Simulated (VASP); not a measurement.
Level of theory: PBE GGA, VASP's PBE PAW potentials (set 64) (plane waves; VASP 6.6.1).

VASP ran on this input.

POSCAR:
```
ZrC
1
    0.0000000000     2.3554802709     2.3672576723
    2.3554802709     0.0000000000     2.3672576723
    2.3554802709     2.3554802709     0.0000000000
Zr C
1 1
Direct
  0.0000000000   0.0000000000   0.0000000000
  0.5000000000   0.5000000000   0.5000000000
```

### INCAR
```
ALGO = Normal
EDIFF = 1E-7
ENCUT = 600
GGA = PE
ISIF = 2
ISMEAR = 1
LASPH = .True.
LCHARG = .False.
LMAXMIX = 4
LREAL = .False.
LWAVE = .False.
NELM = 100
PREC = Accurate
SIGMA = 0.1
SYSTEM = ZrC
```

### KPOINTS
```
K-points
0
Gamma
12 12 12
0 0 0
```

POTCAR, in this order: Zr_sv C (PBE.64 set). Program: vasp_std.

What VASP printed:

OSZICAR:
```
       N       E                     dE             d eps       ncg     rms          rms(c)
DAV:   1     0.119029952012E+03    0.11903E+03   -0.97260E+03  3912   0.150E+03
DAV:   2    -0.164317040707E+02   -0.13546E+03   -0.12779E+03  4488   0.349E+02
DAV:   3    -0.226808050172E+02   -0.62491E+01   -0.60566E+01  5768   0.673E+01
DAV:   4    -0.229426862220E+02   -0.26188E+00   -0.26172E+00  5176   0.131E+01
DAV:   5    -0.229479034025E+02   -0.52172E-02   -0.52168E-02  5624   0.171E+00    0.207E+01
DAV:   6    -0.196118628222E+02    0.33360E+01   -0.16845E+01  4408   0.284E+01    0.787E+00
DAV:   7    -0.194729520774E+02    0.13891E+00   -0.80598E-01  4572   0.721E+00    0.575E+00
DAV:   8    -0.194645092929E+02    0.84428E-02   -0.14425E-01  4196   0.361E+00    0.138E+00
DAV:   9    -0.194605339135E+02    0.39754E-02   -0.30662E-02  4952   0.120E+00    0.460E-01
DAV:  10    -0.194608751036E+02   -0.34119E-03   -0.20225E-03  4516   0.581E-01    0.341E-01
DAV:  11    -0.194606966665E+02    0.17844E-03   -0.68608E-04  4420   0.213E-01    0.173E-02
DAV:  12    -0.194606953063E+02    0.13602E-05   -0.11751E-05  5752   0.386E-02    0.117E-02
DAV:  13    -0.194606949214E+02    0.38496E-06   -0.39325E-07  4692   0.642E-03    0.107E-03
DAV:  14    -0.194606949407E+02   -0.19296E-07   -0.19206E-08  2560   0.114E-03
   1 F= -.19460695E+02 E0= -.19460609E+02  d E =-.256798E-03
```

### OUTCAR
```
------------------------ aborting loop because EDIFF is reached ----------------------------------------
  FORCE on cell =-STRESS in cart. coord.  units (eV):
  Direction    XX          YY          ZZ          XY          YZ          ZX
  --------------------------------------------------------------------------------------
  Total       -0.0995093     -0.0995093     -0.3730734      0.0000000      0.0000000     -0.0000000
  in kB       -6.0693173     -6.0693173    -22.7546643      0.0000000      0.0000000     -0.0000000
  external PRESSURE =     -11.6310997 kB  Pullay stress =       0.0000000 kB
  volume of cell :       26.27
      direct lattice vectors                 reciprocal lattice vectors
     0.000000000  2.355480271  2.367257672    -0.212270935  0.212270935  0.211214861
     2.355480271  0.000000000  2.367257672     0.212270935 -0.212270935  0.211214861
     2.355480271  2.355480271  0.000000000     0.212270935  0.212270935 -0.211214861
 POSITION                                       TOTAL-FORCE (eV/Angst)
 -----------------------------------------------------------------------------------
      0.00000      0.00000      0.00000         0.000000     -0.000000      0.000000
      2.35548      2.35548      2.36726         0.000000      0.000000      0.000000
 -----------------------------------------------------------------------------------
    total drift:                                0.000000      0.000000      0.000000
  FREE ENERGIE OF THE ION-ELECTRON SYSTEM (eV)
  ---------------------------------------------------
  free  energy   TOTEN  =       -19.4606949407 eV

  energy  without entropy=      -19.4604381430  energy(sigma->0) =      -19.46060934
```
(Selected blocks of OUTCAR.)

The compound is ZrC in the rock salt structure. This cell was strained or had an atom moved on purpose.
